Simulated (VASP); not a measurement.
# CdCu2SnS4 (I-4) in VASP: single point with PBEsol

Aim: the single point of CdCu2SnS4 with PBEsol.

Everything below comes from runs of VASP 6.6.1. Logs are shortened: lines on timing, memory, paths and dates and some standing lists are left out, and cuts for length are marked.

## 1. The cell of the first run

Symmetry: I-4, No. 82, tetragonal system. Conventional cell: a = 5.147 Å, b = 5.147 Å, c = 10.482 Å, α = 90.00°, β = 90.00°, γ = 90.00°. Cu (site symmetry -4) has 4 S at 2.14 Å within 2.8 Å. Within 2.8 Å of Cu (site symmetry -4) lie 4 S at 2.13 Å. Within 3.1 Å of Cd (site symmetry -4) lie 4 S at 2.37 Å. Sn (site symmetry -4) has 4 S at 2.34 Å within 3.1 Å. Within 2.8 Å of S (site symmetry 1) lie 2 Cu at 2.13 to 2.14 Å and 1 Sn at 2.34 Å and 1 Cd at 2.37 Å.

## 2. Single point, PBEsol

File INCAR:

```
  PREC = Accurate
  ENCUT = 520
  EDIFF = 1E-6
  ISMEAR = 0
  SIGMA = 0.1167
  LREAL = F
  LASPH = T
  NELM = 100
  ALGO = Normal
  ISIF = 2
  LWAVE = F
  LCHARG = F
  GGA = PS
  NBANDS = 46
```

File KPOINTS:

```
Automatic mesh
0
Gamma
  5 5 5
```

File POSCAR:

```
CdCu2SnS4
1.0
    0.0000000000      5.1473398446      0.0000000000
    5.1473398446      0.0000000000      0.0000000000
    2.5736699223      2.5736699223     -5.2411812929
Cu Cd Sn S
2 1 1 4
Direct
    0.0000000000      0.0000000000      0.0000000000
    0.7500000000      0.2500000000      0.5000000000
    0.2500000000      0.7500000000      0.5000000000
    0.5000000000      0.5000000000      0.0000000000
    0.3773979584      0.9110845226      0.7521618513
    0.0889154774      0.1295598097      0.2478381487
    0.8704401903      0.3367536261      0.7521618513
    0.6632463739      0.6226020416      0.2478381487
```

Potentials or basis: VASP PAW PBE potentials, release 64 (Cu, Cd, Sn_d, S).

Started as:

```sh
$ cat potpaw_PBE.64/Cu/POTCAR potpaw_PBE.64/Cd/POTCAR potpaw_PBE.64/Sn_d/POTCAR potpaw_PBE.64/S/POTCAR > POTCAR
$ mpirun -np 1 vasp_std > vasp.out
```

OUTCAR:

```text
PREC = Accurate
   ENCUT = 520
   EDIFF = 1E-6
   ISMEAR = 0
   LREAL = F
   LASPH = T
   NELM = 100
   ISIF = 2
   GGA = PS

 ion  position               nearest neighbor table
   1  0.000  0.000  0.000-   6 2.14   7 2.14   5 2.14   8 2.14
   2  0.750  0.250  0.500-   5 2.13   8 2.13   7 2.13   6 2.13
   3  0.250  0.750  0.500-   6 2.37   7 2.37   5 2.37   8 2.37   4 3.67   4 3.67   4 3.67   4 3.67

   4  0.500  0.500  0.000-   8 2.34   5 2.34   7 2.34   6 2.34   3 3.67   3 3.67   3 3.67   3 3.67

   5  0.377  0.911  0.752-   2 2.13   1 2.14   4 2.34   3 2.37
   6  0.089  0.130  0.248-   2 2.13   1 2.14   4 2.34   3 2.37
   7  0.870  0.337  0.752-   2 2.13   1 2.14   4 2.34   3 2.37
   8  0.663  0.623  0.248-   2 2.13   1 2.14   4 2.34   3 2.37

  LATTYP: Found a body centered tetragonal cell.
 ALAT       =     5.1473398446
 C/A-ratio  =     2.0364621149

  Lattice vectors:

 A1 = (  -2.5736699223,   2.5736699223,   5.2411812929)
 A2 = (   2.5736699223,  -2.5736699223,   5.2411812929)
 A3 = (   2.5736699223,   2.5736699223,  -5.2411812929)

Analysis of symmetry for initial positions (statically):
=====================================================================
 Subroutine PRICEL returns:
 Original cell was already a primitive cell.

 Routine SETGRP: Setting up the symmetry group for a
 body centered tetragonal supercell.

 Subroutine GETGRP returns: Found  4 space group operations
 (whereof  4 operations were pure point group operations)
 out of a pool of 16 trial point group operations.

The static configuration has the point symmetry S_4 .

Analysis of symmetry for dynamics (positions and initial velocities):
=====================================================================
 Subroutine PRICEL returns:
 Original cell was already a primitive cell.

 Routine SETGRP: Setting up the symmetry group for a
 body centered tetragonal supercell.

 Subroutine GETGRP returns: Found  4 space group operations
 (whereof  4 operations were pure point group operations)
 out of a pool of 16 trial point group operations.

The dynamic configuration has the point symmetry S_4 .

 Subroutine INISYM returns: Found  4 space group operations
 (whereof  4 operations are pure point group operations),
 and found     1 'primitive' translations

----------------------------------------------------------------------------------------
[... 105 lines left out ...]
   IBRION =     -1    ionic relax: 0-MD 1-quasi-New 2-CG
   NFREE  =      0    steps in history (QN), initial steepest desc. (CG)
   ISIF   =      2    stress and relaxation
   ISYM   =      2    0-nonsym 1-usesym 2-fastsym
   POTIM  = 0.5000    time-step for ionic-motion
   TEBEG  =    0.0;   TEEND  =   0.0 temperature during run
   PSTRESS=    0.0 pullay stress
   NELECT =      72.0000    total number of electrons
   NUPDOWN=      -1.0000    fix difference up-down
   EMIN   =  10.00;   EMAX   =-10.00  energy-range for DOS
   EFERMI =   0.00;   METHOD = LEGACY
   ISMEAR =     0;   SIGMA  =   0.12  broadening in eV -4-tet -1-fermi 0-gaus
   EFERMI_NEDOS =   21; number of points for ismear=-14 and -15
   IALGO  =     38    algorithm
   IMIX   =      4    mixing-type and parameters
     AMIX     =   0.40;   BMIX     =  1.00
     AMIX_MAG =   1.60;   BMIX_MAG =  1.00
  volume/ion in A,a.u.               =      17.36       117.14
  Fermi-wavevector in a.u.,A,eV,Ry     =   1.315187  2.485342 23.534212  1.729716
  Thomas-Fermi vector in A             =   2.445387
   LORBIT       =      0    0 simple, 1 ext, 2 COOP (PROOUT), +10 PAW based schemes
   GGA     = PS    functional components
   LHFCALC =     F    Hartree Fock is set to
   AEXX    =    0.0000 exact exchange contribution
   IVDW    =     0    specifies the selected vdW correction
   LEPSILON=     F    determine dielectric tensor
   LRPA    =     F    only Hartree local field effects (RPA)
 non-spin polarized calculation
 Gauss-broadening in eV      SIGMA  =   0.12
  energy-cutoff  :      520.00
  volume of cell :      138.87
 maximum number of plane-waves:      3774
 NGX is ok and might be reduce to    40
   NGX = 19   NGY = 19   NGZ = 23

 number of electron      72.0000007 magnetization

 Free energy of the ion-electron system (eV)
  ---------------------------------------------------
  ext. energy  EPLUGINS =         0.00000000
  ---------------------------------------------------
  free energy    TOTEN  =       -33.53985833 eV

  energy without entropy =      -33.53965451  energy(sigma->0) =      -33.53975642

 E-fermi :   7.0902     XC(G=0): -10.8746

 val. band max:        6.9133228193   @ k =   0.0000   0.0000   0.0000
 cond. band min:       7.2425089432   @ k =   0.0000   0.0000   0.0000
 fundamental gap:      0.3291861239
 Fermi energy:         7.0901936391

 k-point     1 :       0.0000    0.0000    0.0000
  band No.  band energies     occupation
      1     -15.6342      2.00000
      2     -15.6260      2.00000
      3     -15.6260      2.00000
      4     -15.5003      2.00000
      5     -15.4935      2.00000
      6      -8.9392      2.00000
[... 1018 lines left out ...]
     45      12.5878      0.00000
     46      13.1450      0.00000

------------------------ aborting loop because EDIFF is reached ----------------------------------------

  FORCE on cell =-STRESS in cart. coord.  units (eV):
  Direction    XX          YY          ZZ          XY          YZ          ZX
  --------------------------------------------------------------------------------------
  -------------------------------------------------------------------------------------
  Total       17.5146221     17.5146221     17.5682318     -0.0000001      0.0000000      0.0000000
  in kB      202.0768134    202.0768134    202.6953420     -0.0000008      0.0000000      0.0000000
  external PRESSURE =     202.2829896 kB  Pullay stress =       0.0000000 kB

 VOLUME and BASIS-vectors are now :
 -----------------------------------------------------------------------------
  energy-cutoff  :      520.00
  volume of cell :      138.87
      direct lattice vectors                 reciprocal lattice vectors
     0.000000000  5.147339845  0.000000000     0.000000000  0.194275107  0.095398341
     5.147339845  0.000000000  0.000000000     0.194275107  0.000000000  0.095398341
     2.573669922  2.573669922 -5.241181293     0.000000000  0.000000000 -0.190796682

 POSITION                                       TOTAL-FORCE (eV/Angst)
 -----------------------------------------------------------------------------------
      0.00000      0.00000      0.00000        -0.000000      0.000000      0.000000
      2.57367      5.14734     -2.62059         0.000000      0.000000      0.000000
      5.14734      2.57367     -2.62059         0.000000     -0.000000      0.000000
      2.57367      2.57367      0.00000         0.000000     -0.000000      0.000000
      6.62548      3.87841     -3.94222        -0.000001      0.051753     -0.051928
      1.30474      1.09553     -1.29896         0.051753      0.000001      0.051928
      3.66920      6.41627     -3.94222         0.000001     -0.051753     -0.051928
      3.84260      4.05181     -1.29896        -0.051753     -0.000001      0.051928
 -----------------------------------------------------------------------------------
    total drift:                                0.000008      0.000009      0.000023

  FREE ENERGIE OF THE ION-ELECTRON SYSTEM (eV)
  ---------------------------------------------------
  free  energy   TOTEN  =       -33.5398583273 eV

  energy  without entropy=      -33.5396545128  energy(sigma->0) =      -33.53975642
```

stdout:

```text
POSCAR found type information on POSCAR CuCdSnS
 POSCAR found :  4 types and       8 ions
 scaLAPACK will be used
 -----------------------------------------------------------------------------
|                                                                             |
|                                                                             |
|     You enforced a specific xc type in the INCAR file but a different       |
|     I HOPE YOU KNOW WHAT YOU ARE DOING!                                     |
|                                                                             |
 -----------------------------------------------------------------------------

 LDA part: xc-table for (Slater+PW92), standard interpolation
 POSCAR, INCAR and KPOINTS ok, starting setup
 FFT: planning ... GRIDC
 FFT: planning ... GRID_SOFT
 FFT: planning ... GRID
 WAVECAR not read
 entering main loop
```

It took 4 min on 1 thread of AMD EPYC 7R13, shared host; peak memory 0.31 GiB.

Results:

- Free energy: -33.5399 eV
- Pressure: 20.2 GPa
- Largest force: 0.073 eV/Å
- Band gap on the k mesh: 0.33 eV

Forces on the atoms (eV/Å):
```
Cu   0.000  0.000  0.000
Cu   0.000  0.000  0.000
Cd   0.000  0.000  0.000
Sn   0.000  0.000  0.000
S    0.000  0.052 -0.052
S    0.052  0.000  0.052
S    0.000 -0.052 -0.052
S   -0.052  0.000  0.052
```

Caveat: the cell stands under pressure; semilocal functionals underestimate gaps, and a narrow one can read as zero; the PAW data sets were made with another functional, which shifts forces and pressure a little; spin-orbit coupling is left out, which moves the levels of the heavy elements.
